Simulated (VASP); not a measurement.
**Driving VASP from ASE on SnO2 (Cassiterite)**

Do ASE scripts that read SnO2 (Cassiterite) from different structure formats give one answer, and do several routes find one equilibrium volume? All runs use LDA. Left out of this account: 1 further run (self-consistent run: a reference on another mesh). The start is a cell from a database of measured crystal structures.

Main program and level: VASP 6.6.1; LDA; plane waves and PAW (Sn_d, O).

### 1. Set-up

The structure is tetragonal, space group P4_2/mnm (No. 136). Conventional cell: a = 4.738 Å, b = 4.738 Å, c = 3.187 Å, α = 90.00°, β = 90.00°, γ = 90.00°. Sn has 6 O at 2.05 to 2.06 Å nearest. O has 3 Sn at 2.05 to 2.06 Å nearest. Farther neighbours and most contacts between anions are not listed.

### 2. Total energy, forces and stress (LDA, through ASE)

A single point through ASE, with the structure read from an extended xyz file.

Input file run.py:

```python
import numpy as np
from ase.calculators.vasp import Vasp
from ase.io import read
from ase.dft.bandgap import bandgap

atoms = read('SnO2.xyz')

calc = Vasp(
    xc='lda',
    pp='LDA',
    prec='Accurate',
    encut=520,
    ediff=1e-06,
    nelm=100,
    ismear=-1,
    sigma=0.05,
    lreal=False,
    algo='Normal',
    nbands=32,
    lorbit=11,
    lwave=False,
    lcharg=False,
    kpar=4,
    isif=2,
    pp_version='64',
    setups={'Sn': '_d', 'O': ''},
    kpts=(5, 5, 8),
    gamma=True,
    txt='vasp.out',
)
atoms.calc = calc

print("energy (eV):", round(atoms.get_potential_energy(), 6))
print("Fermi level (eV):", round(calc.get_fermi_level(), 4))
print("forces (eV/A):")
print(np.round(atoms.get_forces(), 4))
print("stress (GPa, Voigt, tension positive):", np.round(atoms.get_stress() * 160.21766, 3))
gap, p1, p2 = bandgap(calc, direct=False)
print("gap on the mesh (eV):", round(gap, 4))
```

Input file SnO2.xyz:

```xyz
6
Lattice="4.7380000000 0.0000000000 0.0000000000 0.0000000000 4.7380000000 0.0000000000 0.0000000000 0.0000000000 3.1865000000" Properties=species:S:1:pos:R:3 pbc="T T T"
Sn     0.0000000000      0.0000000000      0.0000000000
Sn     2.3690000000      2.3690000000      1.5932500000
O      1.4550398000      1.4550398000      0.0000000000
O      0.9139602000      3.8240398000      1.5932500000
O      3.2829602000      3.2829602000      0.0000000000
O      3.8240398000      0.9139602000      1.5932500000
```

PAW data sets: Sn_d and O (LDA family, release 64).

Run with:

```bash
> export ASE_VASP_COMMAND="mpirun -np 4 vasp_std"
> python run.py
```

Log:

```text
energy (eV): -42.277906
Fermi level (eV): 6.4558
forces (eV/A):
[[ 0.      0.      0.    ]
 [ 0.      0.      0.    ]
 [-0.1278 -0.1278  0.    ]
 [ 0.1278 -0.1278  0.    ]
 [ 0.1278  0.1278 -0.    ]
 [-0.1278  0.1278 -0.    ]]
stress (GPa, Voigt, tension positive): [ 0.196  0.196 -1.351 -0.    -0.     0.   ]
gap on the mesh (eV): 1.1689
```

It took 8.6 s on 4 MPI ranks of Intel Xeon 6975P-C (Granite Rapids), shared host; peak memory 0.69 GiB.

Lines that name or quote the potential files are left out of all logs, and their timing lines are given in words.

ASE turned this into the INCAR:

```
ENCUT = 520.000000
SIGMA = 0.050000
EDIFF = 1.00e-06
ALGO = Normal
PREC = Accurate
ISIF = 2
ISMEAR = -1
KPAR = 4
LORBIT = 11
NBANDS = 32
NELM = 100
LCHARG = .FALSE.
LWAVE = .FALSE.
LREAL = .FALSE.
```

ASE turned this into the KPOINTS:

```
KPOINTS created by Atomic Simulation Environment
0
Gamma
5 5 8
0 0 0
```

vasp.out:

```text
[banner, memory and clock lines left out]
running    4 mpi-ranks, on    1 nodes
 distrk:  each k-point on    1 cores,    4 groups
 distr:  one band on    1 cores,    1 groups

 POSCAR found type information on POSCAR SnO
 POSCAR found :  2 types and       6 ions
 LDA part: xc-table for (Slater(with rela. corr.)+CA(PZ))
 , standard interpolation
 POSCAR, INCAR and KPOINTS ok, starting setup
 FFT: planning ... GRIDC
 FFT: planning ... GRID_SOFT
 FFT: planning ... GRID
 WAVECAR not read
 entering main loop
       N       E                     dE             d eps       ncg     rms          rms(c)
DAV:   1     0.627435986054E+03    0.62744E+03   -0.26315E+04  2168   0.255E+03
DAV:   2     0.485606033289E+02   -0.57888E+03   -0.55760E+03  2144   0.676E+02
DAV:   3    -0.438046556958E+02   -0.92365E+02   -0.90991E+02  2208   0.220E+02
DAV:   4    -0.483020630245E+02   -0.44974E+01   -0.44832E+01  2272   0.546E+01
DAV:   5    -0.484419363574E+02   -0.13987E+00   -0.13983E+00  2376   0.975E+00    0.158E+01
DAV:   6    -0.423355084660E+02    0.61064E+01   -0.22110E+01  3152   0.703E+01    0.615E+00
DAV:   7    -0.423704737190E+02   -0.34965E-01   -0.20784E+00  2216   0.844E+00    0.324E+00
DAV:   8    -0.422942370668E+02    0.76237E-01   -0.28819E-01  2992   0.514E+00    0.741E-01
DAV:   9    -0.422777514351E+02    0.16486E-01   -0.65240E-02  3056   0.378E+00    0.132E-01
DAV:  10    -0.422778993610E+02   -0.14793E-03   -0.45239E-03  2776   0.582E-01    0.479E-02
DAV:  11    -0.422779064205E+02   -0.70596E-05   -0.21528E-04  3056   0.199E-01    0.218E-02
DAV:  12    -0.422779101102E+02   -0.36897E-05   -0.23034E-05  2688   0.436E-02    0.151E-02
DAV:  13    -0.422779062359E+02    0.38744E-05   -0.13670E-05  2552   0.456E-02    0.173E-03
DAV:  14    -0.422779063407E+02   -0.10479E-06   -0.14181E-06  1672   0.913E-03
   1 F= -.42277906E+02 E0= -.42277906E+02  d E =-.123132E-06
```

Parts of OUTCAR (step 2):

```text
ion  position               nearest neighbor table
   1  0.000  0.000  0.000-   4 2.05   6 2.05   4 2.05   6 2.05   5 2.06   3 2.06   2 3.71   2 3.71
                             2 3.71   2 3.71   2 3.71   2 3.71   2 3.71   2 3.71
   2  0.500  0.500  0.500-   3 2.05   5 2.05   3 2.05   5 2.05   4 2.06   6 2.06   1 3.71   1 3.71
                             1 3.71   1 3.71   1 3.71   1 3.71   1 3.71   1 3.71
   3  0.307  0.307  0.000-   2 2.05   2 2.05   1 2.06
   4  0.193  0.807  0.500-   1 2.05   1 2.05   2 2.06
   5  0.693  0.693  0.000-   2 2.05   2 2.05   1 2.06
   6  0.807  0.193  0.500-   1 2.05   1 2.05   2 2.06

  LATTYP: Found a simple tetragonal cell.
 ALAT       =     4.7380000000
 C/A-ratio  =     0.6725411566

 Subroutine GETGRP returns: Found 16 space group operations
 (whereof  8 operations were pure point group operations)

The static configuration has the point symmetry D_2h.
 The point group associated with its full space group is D_4h.

 Found     30 irreducible k-points:

   k-points           NKPTS =     30   k-points in BZ     NKDIM =     30   number of bands    NBANDS=     32

   dimension x,y,z NGX =    36 NGY =   36 NGZ =   24
   dimension x,y,z NGXF=    72 NGYF=   72 NGZF=   48

   ENCUT  =  520.0 eV  38.22 Ry    6.18 a.u.   8.81  8.81  5.92*2*pi/ulx,y,z

   NELECT =      52.0000    total number of electrons

 k-points in reciprocal lattice and weights: KPOINTS created by Atomic Simulation Env
   0.00000000  0.00000000  0.00000000       0.005
   0.20000000  0.00000000  0.00000000       0.020
   0.40000000  0.00000000  0.00000000       0.020
   0.20000000  0.20000000  0.00000000       0.020
   0.40000000  0.20000000  0.00000000       0.040
   0.40000000  0.40000000  0.00000000       0.020
   0.00000000  0.00000000  0.12500000       0.010
   0.20000000  0.00000000  0.12500000       0.040
   0.40000000  0.00000000  0.12500000       0.040
[...]
0.40000000  0.20000000  0.50000000       0.040
   0.40000000  0.40000000  0.50000000       0.020

 average (electrostatic) potential at core
       1 -99.1974       2 -99.1974       3 -68.9943       4 -68.9943       5 -68.9943
       6 -68.9943

 E-fermi :   6.4558

 k-point     1 :       0.0000    0.0000    0.0000
  band No.  band energies     occupation
    ...
     22       4.6013      2.00000
     23       4.6013      2.00000
     24       5.0593      2.00000
     25       5.0593      2.00000
     26       5.8655      1.99999
     27       7.0344      0.00002
     28      11.7855      0.00000
     29      11.9591      0.00000
     30      11.9591      0.00000
     31      15.9751      0.00000
    ...

 k-point     2 :       0.2000    0.0000    0.0000
  band No.  band energies     occupation
    ...
     22       4.3351      2.00000
     23       4.6103      2.00000
     24       4.6281      2.00000
     25       5.0860      2.00000
     26       5.6631      2.00000
     27       7.9572      0.00000
     28      11.5025      0.00000
     29      12.1188      0.00000
     30      12.2704      0.00000
     31      16.3435      0.00000
    ...

 k-point     3 :       0.4000    0.0000    0.0000
  band No.  band energies     occupation
    ...
     22       4.1108      2.00000
     23       4.6311      2.00000
     24       4.6449      2.00000
     25       5.1529      2.00000
     26       5.3036      2.00000
     27       9.4678      0.00000
     28      10.7633      0.00000
     29      12.5444      0.00000
     30      12.6610      0.00000
     31      16.5773      0.00000
    ...

  Total       -0.0876348     -0.0876348      0.6033449     -0.0000000      0.0000000      0.0000000
  in kB       -1.9628321     -1.9628321     13.5136348     -0.0000000      0.0000000      0.0000000
  external PRESSURE =       3.1959902 kB  Pullay stress =       0.0000000 kB

  energy-cutoff  :      520.00
  volume of cell :       71.53
      direct lattice vectors                 reciprocal lattice vectors
     4.738000000  0.000000000  0.000000000     0.211059519  0.000000000  0.000000000
     0.000000000  4.738000000  0.000000000     0.000000000  0.211059519  0.000000000
     0.000000000  0.000000000  3.186500000     0.000000000  0.000000000  0.313823945

 POSITION                                       TOTAL-FORCE (eV/Angst)
 -----------------------------------------------------------------------------------
      0.00000      0.00000      0.00000         0.000000      0.000000      0.000000
      2.36900      2.36900      1.59325         0.000000      0.000000      0.000000
      1.45504      1.45504      0.00000        -0.127824     -0.127824      0.000000
      0.91396      3.82404      1.59325         0.127824     -0.127824      0.000000
      3.28296      3.28296      0.00000         0.127824      0.127824     -0.000000
      3.82404      0.91396      1.59325        -0.127824      0.127824     -0.000000
 -----------------------------------------------------------------------------------
    total drift:                               -0.000000      0.000000      0.000000

  FREE ENERGIE OF THE ION-ELECTRON SYSTEM (eV)
  ---------------------------------------------------
  free  energy   TOTEN  =       -42.2779063407 eV

  energy  without entropy=      -42.2779062176  energy(sigma->0) =      -42.27790628

 total charge
# of ion       s       p       d       tot
------------------------------------------
    1        0.894   1.127  10.390  12.411
    2        0.894   1.127  10.390  12.411
    3        1.549   3.494   0.000   5.043
    4        1.549   3.494   0.000   5.043
    5        1.549   3.494   0.000   5.043
    6        1.549   3.494   0.000   5.043
--------------------------------------------------
tot          7.985  16.230  20.781  44.995

[... 3 further parts left out ...]
```

The gap is read on the k-mesh alone, so it is an upper bound where the band edges lie off the mesh.

This step gave:

| Item | Value |
| --- | --- |
| SCF cycles | 14 |
| electrons | 52 |
| bands | 32 |
| irreducible k-points | 30 |
| symmetry operations | 16 |
| free energy (TOTEN) | -42.28 eV |
| Fermi energy | 6.456 eV |
| pressure | 0.3196 GPa |
| metallic | no |
| valence top at k | 0, 0, 0 |
| conduction bottom at k | 0, 0, 0 |
| least direct gap at k | 0, 0, 0 |
| gap on the k-mesh | 1.169 eV |
| least direct gap on the k-mesh | 1.169 eV |

Force by atom:

```tsv
atom	x (eV/Å)	y (eV/Å)	z (eV/Å)	size
Sn1	0.000	0.000	0.000	0.000
Sn2	0.000	0.000	0.000	0.000
O3	-0.128	-0.128	0.000	0.181
O4	0.128	-0.128	0.000	0.181
O5	0.128	0.128	0.000	0.181
O6	-0.128	0.128	0.000	0.181
```

The pressure is 0.32 GPa and the largest force 0.181 eV/Å, so the cell is not at a minimum at these settings.

### 3. A single point (LDA, through ASE)

The single point through ASE, with the structure read from a CIF with its space group. The mesh changes to 6×6×8, so this is no clean test of the format.

run.py: that of step 2 with these lines changed.

```diff
@@ -5,3 +5,3 @@
 
-atoms = read('SnO2.xyz')
+atoms = read('SnO2.cif')
 
@@ -26,3 +26,3 @@
     setups={'Sn': '_d', 'O': ''},
-    kpts=(5, 5, 8),
+    kpts=(6, 6, 8),
     gamma=True,
```

Input file SnO2.cif:

```cif
data_SnO2
_cell_length_a 4.73800000
_cell_length_b 4.73800000
_cell_length_c 3.18650000
_cell_angle_alpha 90.00000000
_cell_angle_beta 90.00000000
_cell_angle_gamma 90.00000000
_space_group_name_H-M_alt 'P4_2/mnm'
_space_group_name_Hall '-P 4n 2n'
_space_group_IT_number 136
loop_
_space_group_symop_operation_xyz
'x,y,z'
'-x,-y,-z'
'-y+1/2,x+1/2,z+1/2'
'y+1/2,-x+1/2,-z+1/2'
'-x,-y,z'
'x,y,-z'
'y+1/2,-x+1/2,z+1/2'
'-y+1/2,x+1/2,-z+1/2'
'x+1/2,-y+1/2,-z+1/2'
'-x+1/2,y+1/2,z+1/2'
'-y,-x,-z'
'y,x,z'
'-x+1/2,y+1/2,-z+1/2'
'x+1/2,-y+1/2,z+1/2'
'y,x,-z'
'-y,-x,z'
loop_
_atom_site_label
_atom_site_type_symbol
_atom_site_symmetry_multiplicity
_atom_site_Wyckoff_symbol
_atom_site_fract_x
_atom_site_fract_y
_atom_site_fract_z
_atom_site_occupancy
Sn1 Sn 2 a 0.0000000000 0.0000000000 0.0000000000 1
O1 O 4 f 0.3071000000 0.3071000000 0.0000000000 1
```

Log:

```text
energy (eV): -42.278027
Fermi level (eV): 6.4602
forces (eV/A):
[[-0.     -0.      0.    ]
 [-0.     -0.      0.    ]
 [-0.1279 -0.1279 -0.    ]
 [ 0.1279  0.1279  0.    ]
 [ 0.1279 -0.1279  0.    ]
 [-0.1279  0.1279  0.    ]]
stress (GPa, Voigt, tension positive): [ 0.192  0.192 -1.359 -0.    -0.    -0.   ]
gap on the mesh (eV): 1.169
```

Wall time 13 s (4 MPI ranks); peak memory 0.81 GiB; 46 s of CPU time.

The INCAR that ASE wrote:

```
ENCUT = 520.000000
SIGMA = 0.050000
EDIFF = 1.00e-06
ALGO = Normal
PREC = Accurate
ISIF = 2
ISMEAR = -1
KPAR = 4
LORBIT = 11
NBANDS = 32
NELM = 100
LCHARG = .FALSE.
LWAVE = .FALSE.
LREAL = .FALSE.
```

The KPOINTS that ASE wrote:

```
KPOINTS created by Atomic Simulation Environment
0
Gamma
6 6 8
0 0 0
```

VASP's own log, vasp.out:

```text
[... set-up lines as in an earlier step ...]
 entering main loop
       N       E                     dE             d eps       ncg     rms          rms(c)
DAV:   1     0.640354845699E+03    0.64035E+03   -0.26176E+04  3536   0.255E+03
DAV:   2     0.480660135573E+02   -0.59229E+03   -0.56796E+03  3584   0.672E+02
DAV:   3    -0.438661355535E+02   -0.91932E+02   -0.90652E+02  3720   0.221E+02
DAV:   4    -0.483032319740E+02   -0.44371E+01   -0.44191E+01  3888   0.536E+01
DAV:   5    -0.484427688485E+02   -0.13954E+00   -0.13949E+00  4056   0.968E+00    0.158E+01
DAV:   6    -0.423376624156E+02    0.61051E+01   -0.22089E+01  5200   0.704E+01    0.616E+00
DAV:   7    -0.423706989426E+02   -0.33037E-01   -0.20600E+00  3712   0.840E+00    0.324E+00
DAV:   8    -0.422942475185E+02    0.76451E-01   -0.28571E-01  5008   0.514E+00    0.740E-01
DAV:   9    -0.422778817304E+02    0.16366E-01   -0.65096E-02  5120   0.377E+00    0.134E-01
DAV:  10    -0.422780216900E+02   -0.13996E-03   -0.45345E-03  4616   0.590E-01    0.470E-02
DAV:  11    -0.422780266135E+02   -0.49235E-05   -0.22806E-04  5128   0.203E-01    0.213E-02
DAV:  12    -0.422780302870E+02   -0.36735E-05   -0.23946E-05  4496   0.446E-02    0.147E-02
DAV:  13    -0.422780264923E+02    0.37947E-05   -0.13688E-05  4208   0.455E-02    0.155E-03
DAV:  14    -0.422780266009E+02   -0.10858E-06   -0.13801E-06  2720   0.966E-03
   1 F= -.42278027E+02 E0= -.42278027E+02  d E =-.947645E-07
```

OUTCAR, selected parts (step 3):

```text
 Found     50 irreducible k-points:

   k-points           NKPTS =     50   k-points in BZ     NKDIM =     50   number of bands    NBANDS=     32

   NELECT =      52.0000    total number of electrons

 E-fermi :   6.4602

 k-point     1 :       0.0000    0.0000    0.0000
  band No.  band energies     occupation
    ...
     22       4.6013      2.00000
     23       4.6013      2.00000
     24       5.0593      2.00000
     25       5.0593      2.00000
     26       5.8654      1.99999
     27       7.0344      0.00002
     28      11.7855      0.00000
     29      11.9591      0.00000
     30      11.9591      0.00000
     31      15.9751      0.00000
    ...

 k-point     2 :       0.1667    0.0000    0.0000
  band No.  band energies     occupation
    ...
     22       4.5054      2.00000
     23       4.6076      2.00000
     24       4.6221      2.00000
     25       5.0782      2.00000
     26       5.7209      2.00000
     27       7.7252      0.00000
     28      11.5746      0.00000
     29      12.0682      0.00000
     30      12.1984      0.00000
     31      16.2536      0.00000
    ...

  Total       -0.0859350     -0.0859350      0.6065389     -0.0000000      0.0000000      0.0000000
  in kB       -1.9247595     -1.9247595     13.5851750     -0.0000000      0.0000000      0.0000000
  external PRESSURE =       3.2452187 kB  Pullay stress =       0.0000000 kB

 POSITION                                       TOTAL-FORCE (eV/Angst)
 -----------------------------------------------------------------------------------
      0.00000      0.00000      0.00000        -0.000000     -0.000000      0.000000
      2.36900      2.36900      1.59325        -0.000000     -0.000000      0.000000
      1.45504      1.45504      0.00000        -0.127879     -0.127879     -0.000000
      3.28296      3.28296      0.00000         0.127879      0.127879      0.000000
      0.91396      3.82404      1.59325         0.127879     -0.127879      0.000000
      3.82404      0.91396      1.59325        -0.127879      0.127879      0.000000
 -----------------------------------------------------------------------------------
    total drift:                               -0.000000      0.000000      0.000000

  FREE ENERGIE OF THE ION-ELECTRON SYSTEM (eV)
  ---------------------------------------------------
  free  energy   TOTEN  =       -42.2780266009 eV

  energy  without entropy=      -42.2780265061  energy(sigma->0) =      -42.27802655

 total charge
# of ion       s       p       d       tot
------------------------------------------
    1        0.894   1.127  10.390  12.411
    2        0.894   1.127  10.390  12.411
    3        1.549   3.494   0.000   5.043
    4        1.549   3.494   0.000   5.043
    5        1.549   3.494   0.000   5.043
    6        1.549   3.494   0.000   5.043
--------------------------------------------------
tot          7.985  16.229  20.781  44.995

[... 6 parts as in an earlier step ...]

[... 7 further parts left out ...]
```

This step gave:

```yaml
irreducible_k_points: 50
fermi_energy: 6.460 eV
pressure: 0.3245 GPa
```

Force by atom:

```tsv
atom	x (eV/Å)	y (eV/Å)	z (eV/Å)	size
Sn1	0.000	0.000	0.000	0.000
Sn2	0.000	0.000	0.000	0.000
O3	-0.128	-0.128	0.000	0.181
O4	0.128	0.128	0.000	0.181
O5	0.128	-0.128	0.000	0.181
O6	-0.128	0.128	0.000	0.181
```

The energy lies -0.02 meV an atom from the first script, on another mesh.

[end of part 1 of 3]

[Lines on the potential files, build, host, timing and source positions are cut from VASP's logs without a mark.]

[Logs are printed without paths, hosts, clocks, repeated set-up lines and the standing remarks that a program may print on its own settings, such as how far it seeks lower states.]

[Hosts, paths, dates, database ids (printed as entryN), source tags and the programs' standing remarks are cut or masked in the printed files.]

[A measured line is paired with the nearest computed mode of its activity, which favours agreement.]

[In band tables of VASP the shares of atoms and orbitals are scaled to a sum of 1 inside the atoms' spheres.]
